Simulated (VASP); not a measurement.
# Mg2P2O7 (P1) in VASP: single point with r2SCAN

Aim: the single point of Mg2P2O7 with r2SCAN.

Everything below comes from runs of VASP 6.6.1. Logs are shortened: lines on timing, memory, paths and dates and some standing lists are left out, and cuts for length are marked.

### Step 1. The cell of the first run

The typed cell holds 11 atoms: a = 5.310 Å, b = 5.209 Å, c = 4.448 Å, α = 82.92°, β = 79.11°, γ = 106.38°.

### Step 2. Single point, r2SCAN

Contents of POSCAR:

```
Mg2P2O7
1.0
    3.1918296200      4.2415055200     -0.1162103400
    3.1105027300     -4.1777597000      0.0467132000
    1.1122971500      0.0968524900     -4.3058976200
O Mg P
7 2 2
Direct
    0.0055970000      0.9979340000      0.0059660000
    0.4080760000      0.0787820000      0.2745660000
    0.9271650000      0.6125010000      0.6997790000
    0.6422090000      0.9647820000      0.7175800000
    0.0657730000      0.3812690000      0.3065460000
    0.4051540000      0.3982050000      0.7862870000
    0.5935860000      0.5961030000      0.2592160000
    0.3172320000      0.7053290000      0.4957660000
    0.6861470000      0.2879150000      0.4947580000
    0.2139090000      0.2235770000      0.1334730000
    0.7836620000      0.7839130000      0.8961780000
```

Contents of INCAR.step1:

```
  ALGO = Normal
  EDIFF = 1E-5
  ENCUT = 750
  GGA = PE
  GGA_COMPAT = F
  ISMEAR = -1
  LASPH = T
  LCHARG = F
  LREAL = F
  LWAVE = T
  NBANDS = 47
  NELM = 120
  PREC = Accurate
  SIGMA = 0.1
```

Contents of INCAR.step2:

```
  ALGO = Normal
  EDIFF = 1E-6
  ENCUT = 750
  GGA_COMPAT = F
  ISIF = 2
  ISMEAR = -1
  ISTART = 1
  LASPH = T
  LCHARG = F
  LMIXTAU = T
  LREAL = F
  LWAVE = F
  METAGGA = R2SCAN
  NBANDS = 47
  NELM = 120
  PREC = Accurate
  SIGMA = 0.1
```

Contents of KPOINTS:

```
k-points
0
Gamma
  4 4 4
```

Potentials or basis: VASP PAW PBE potentials, release 64 (O, Mg_sv, P).

Launch:

```sh
$ cat potpaw_PBE.64/O/POTCAR potpaw_PBE.64/Mg_sv/POTCAR potpaw_PBE.64/P/POTCAR > POTCAR
$ cp INCAR.step1 INCAR
$ mpirun -np 1 vasp_std > vasp.out
$ cp INCAR.step2 INCAR
$ mpirun -np 1 vasp_std > vasp.out
```

OUTCAR:

```text
EDIFF = 1E-6
   ENCUT = 750
   ISIF = 2
   ISMEAR = -1
   ISTART = 1
   LASPH = T
   LREAL = F
   METAGGA = R2SCAN
   NELM = 120
   PREC = Accurate

 ion  position               nearest neighbor table
   1  0.006  0.998  0.006-  11 1.58  10 1.61
   2  0.408  0.079  0.275-  10 1.61   8 1.95   9 2.06
   3  0.927  0.613  0.700-  11 1.57   8 1.99
   4  0.642  0.965  0.718-  11 1.59   9 1.77
   5  0.066  0.381  0.307-  10 1.48   9 1.93
   6  0.405  0.398  0.786-  10 1.67   9 2.04
   7  0.594  0.596  0.259-  11 1.74   8 1.90   9 2.04
   8  0.317  0.705  0.496-   7 1.90   2 1.95   3 1.99
   9  0.686  0.288  0.495-   4 1.77   5 1.93   7 2.04   6 2.04   2 2.06
  10  0.214  0.224  0.133-   5 1.48   2 1.61   1 1.61   6 1.67
  11  0.784  0.784  0.896-   3 1.57   1 1.58   4 1.59   7 1.74

  LATTYP: Found a triclinic cell.
 ALAT       =     5.3095809856
 B/A-ratio  =     1.5860449620
 C/A-ratio  =     2.3023484354
 COS(alpha) =     0.0049901295
 COS(beta)  =     0.5596838091
 COS(gamma) =     0.8048821129

  Lattice vectors:

 A1 = (   3.1918296200,   4.2415055200,  -0.1162103400)
 A2 = (   0.0813268900,   8.4192652200,  -0.1629235400)
 A3 = (  11.4923675500,   0.0306391500,   4.1669033400)

Analysis of symmetry for initial positions (statically):
=====================================================================
 Subroutine PRICEL returns:
 Original cell was already a primitive cell.

 Routine SETGRP: Setting up the symmetry group for a
 triclinic supercell.

 Subroutine GETGRP returns: Found  1 space group operations
 (whereof  1 operations were pure point group operations)
 out of a pool of  2 trial point group operations.

The static configuration has the point symmetry C_1 .

Analysis of symmetry for dynamics (positions and initial velocities):
=====================================================================
 Subroutine PRICEL returns:
 Original cell was already a primitive cell.

 Routine SETGRP: Setting up the symmetry group for a
 triclinic supercell.

 Subroutine GETGRP returns: Found  1 space group operations
 (whereof  1 operations were pure point group operations)
 out of a pool of  2 trial point group operations.

The dynamic configuration has the point symmetry C_1 .

[... 119 lines left out ...]
   NSW    =      0    number of steps for IOM
   IBRION =     -1    ionic relax: 0-MD 1-quasi-New 2-CG
   NFREE  =      0    steps in history (QN), initial steepest desc. (CG)
   ISIF   =      2    stress and relaxation
   ISYM   =      2    0-nonsym 1-usesym 2-fastsym
   POTIM  = 0.5000    time-step for ionic-motion
   TEBEG  =    0.0;   TEEND  =   0.0 temperature during run
   PSTRESS=    0.0 pullay stress
   NELECT =      72.0000    total number of electrons
   NUPDOWN=      -1.0000    fix difference up-down
   EMIN   =  10.00;   EMAX   =-10.00  energy-range for DOS
   EFERMI =   0.00;   METHOD = LEGACY
   ISMEAR =    -1;   SIGMA  =   0.10  broadening in eV -4-tet -1-fermi 0-gaus
   EFERMI_NEDOS =   21; number of points for ismear=-14 and -15
   IALGO  =     38    algorithm
   IMIX   =      4    mixing-type and parameters
     AMIX     =   0.40;   BMIX     =  1.00
     AMIX_MAG =   1.60;   BMIX_MAG =  1.00
  volume/ion in A,a.u.               =      10.35        69.85
  Fermi-wavevector in a.u.,A,eV,Ry     =   1.405180  2.655405 26.865119  1.974531
  Thomas-Fermi vector in A             =   2.527667
   LORBIT       =      0    0 simple, 1 ext, 2 COOP (PROOUT), +10 PAW based schemes
   METAGGA = R2SCAN    functional components
   LHFCALC =     F    Hartree Fock is set to
   AEXX    =    0.0000 exact exchange contribution
   IVDW    =     0    specifies the selected vdW correction
   LEPSILON=     F    determine dielectric tensor
   LRPA    =     F    only Hartree local field effects (RPA)
 non-spin polarized calculation
  energy-cutoff  :      750.00
  volume of cell :      113.86
 maximum number of plane-waves:      5342
   NGX = 23   NGY = 23   NGZ = 19

 number of electron      71.9999999 magnetization

 Free energy of the ion-electron system (eV)
  ---------------------------------------------------
  ext. energy  EPLUGINS =         0.00000000
  ---------------------------------------------------
  free energy    TOTEN  =       -96.24470931 eV

  energy without entropy =      -96.24470931  energy(sigma->0) =      -96.24470931

 E-fermi :   5.2456     XC(G=0): -11.1397

 val. band max:        2.8398192702   @ k =   0.0000  -0.0000   0.5000
 cond. band min:       7.8161571863   @ k =   0.0000   0.0000   0.0000
 fundamental gap:      4.9763379161
 Fermi energy:         5.2455519523

 k-point     1 :       0.0000    0.0000    0.0000
  band No.  band energies     occupation
      1     -72.5173      2.00000
      2     -72.0083      2.00000
      3     -37.7007      2.00000
      4     -37.6283      2.00000
      5     -37.6164      2.00000
      6     -37.1660      2.00000
[... 1189 lines left out ...]
     46      14.1024      0.00000
     47      14.9961      0.00000

 [... further k-points ...]

------------------------ aborting loop because EDIFF is reached ----------------------------------------

  FORCE on cell =-STRESS in cart. coord.  units (eV):
  Direction    XX          YY          ZZ          XY          YZ          ZX
  --------------------------------------------------------------------------------------
  -------------------------------------------------------------------------------------
  Total        1.0500355     -4.1916833     -6.3082663     -2.0605196      3.7091405     -1.0695784
  in kB       14.7758794    -58.9844909    -88.7686041    -28.9952015     52.1942499    -15.0508834
  external PRESSURE =     -44.3257385 kB  Pullay stress =       0.0000000 kB

 VOLUME and BASIS-vectors are now :
 -----------------------------------------------------------------------------
  energy-cutoff  :      750.00
  volume of cell :      113.86
      direct lattice vectors                 reciprocal lattice vectors
     3.191829620  4.241505520 -0.116210340     0.157956210  0.118090408  0.043459369
     3.110502730 -4.177759700  0.046713200     0.160307854 -0.119574422  0.038721053
     1.112297150  0.096852490 -4.305897620    -0.002523899 -0.004484322 -0.232992452

 POSITION                                       TOTAL-FORCE (eV/Angst)
 -----------------------------------------------------------------------------------
      3.12858     -4.14481      0.02028         0.561464      0.310354     -0.707322
      1.85296      1.42832     -1.22600        -1.683739     -3.438560      0.478781
      5.64290      1.44147     -3.09231         1.238104     -2.753696     -2.026774
      5.84894     -1.23719     -3.11939        -1.908439      4.869264     -2.884569
      1.73684     -1.28418     -1.30979         0.074244      0.478006      0.088774
      3.40639      0.13101     -3.41415        -2.031404     -1.154394     -4.042501
      4.03713      0.05243     -1.15729         2.969827      0.180138      5.991284
      3.75792     -1.55314     -2.13864        -0.437013      0.581092     -1.089138
      3.63594      1.75538     -2.19667         1.349814     -3.066636      0.576865
      1.52666     -0.01383     -0.58914         2.321792      4.384017      5.715786
      5.93650      0.13570     -3.91330        -2.454651     -0.389586     -2.101185
 -----------------------------------------------------------------------------------
    total drift:                               -0.030455     -0.004199      0.017732

  FREE ENERGIE OF THE ION-ELECTRON SYSTEM (eV)
  ---------------------------------------------------
  free  energy   TOTEN  =       -96.2447093056 eV

  energy  without entropy=      -96.2447093056  energy(sigma->0) =      -96.24470931
```

OSZICAR.step1:

```text
N       E                     dE             d eps       ncg     rms          rms(c)
DAV:   1     0.759288018807E+03    0.75929E+03   -0.52108E+04  3488   0.210E+03
DAV:   2    -0.213465440883E+02   -0.78063E+03   -0.76042E+03  3941   0.512E+02
DAV:   3    -0.783085213791E+02   -0.56962E+02   -0.56669E+02  4784   0.128E+02
DAV:   4    -0.840478868383E+02   -0.57394E+01   -0.57077E+01  5313   0.286E+01
DAV:   5    -0.846469061571E+02   -0.59902E+00   -0.59899E+00  4447   0.587E+00    0.301E+01
DAV:   6    -0.738823179554E+02    0.10765E+02   -0.36451E+01  3797   0.289E+01    0.147E+01
DAV:   7    -0.739663110301E+02   -0.83993E-01   -0.22719E+00  4216   0.702E+00    0.480E+00
DAV:   8    -0.739432365338E+02    0.23074E-01   -0.14938E-01  4132   0.233E+00    0.188E+00
DAV:   9    -0.739465723192E+02   -0.33358E-02   -0.33315E-02  4272   0.147E+00    0.299E-01
DAV:  10    -0.739488549899E+02   -0.22827E-02   -0.61038E-03  4073   0.442E-01    0.194E-01
DAV:  11    -0.739494020542E+02   -0.54706E-03   -0.95833E-04  4088   0.207E-01    0.854E-02
DAV:  12    -0.739496495285E+02   -0.24747E-03   -0.24909E-04  3664   0.984E-02    0.164E-02
DAV:  13    -0.739496759488E+02   -0.26420E-04   -0.36263E-05  3848   0.345E-02    0.152E-02
DAV:  14    -0.739496773958E+02   -0.14469E-05   -0.25004E-06  2658   0.116E-02
   1 F= -.73949677E+02 E0= -.73949677E+02  d E =-.248056E-09
```

It took 11 min on 1 thread of Intel Xeon Platinum 8559C (Emerald Rapids), shared host; peak memory 0.48 GiB.

What came out:

```yaml
Free_energy: -96.2447 eV
Pressure: -4.4 GPa
Largest_force: 7.568 eV/Å
Band_gap_on_the_k_mesh: 4.98 eV (least direct gap 5.10 eV)
```

Forces in eV/Å, atoms in the order of the input:
```
O    0.561  0.310 -0.707
O   -1.684 -3.439  0.479
O    1.238 -2.754 -2.027
O   -1.908  4.869 -2.885
O    0.074  0.478  0.089
O   -2.031 -1.154 -4.043
O    2.970  0.180  5.991
Mg  -0.437  0.581 -1.089
Mg   1.350 -3.067  0.577
P    2.322  4.384  5.716
P   -2.455 -0.390 -2.101
```

Stress tensor (GPa, compression positive):
```
 1.48 -2.90 -1.51
-2.90 -5.90  5.22
-1.51  5.22 -8.88
```

Levels at points of the mesh, in eV from the valence-band top:
```tsv
k point	band 34	band 35	band 36	band 37	band 38	band 39
(0.00, 0.00, 0.00)	-1.20	-0.90	-0.12	4.98	7.15	8.34
(0.50, 0.00, 0.00)	-1.21	-0.71	-0.38	6.28	7.15	8.23
(0.00, 0.50, 0.00)	-1.11	-0.72	-0.39	6.18	7.17	8.18
(0.50, 0.50, 0.00)	-1.41	-1.18	-0.30	6.42	6.86	8.40
(0.00, 0.00, 0.50)	-0.93	-0.65	0.00	6.82	7.03	8.45
(0.50, 0.00, 0.50)	-1.02	-0.71	-0.40	6.80	7.26	8.44
(0.00, 0.50, 0.50)	-1.01	-0.73	-0.40	6.80	7.34	8.24
(0.50, 0.50, 0.50)	-1.16	-0.75	-0.03	6.68	7.18	8.50
```

Caveat: the cell stands under tension; the PAW data sets were made with another functional, which shifts forces and pressure a little.
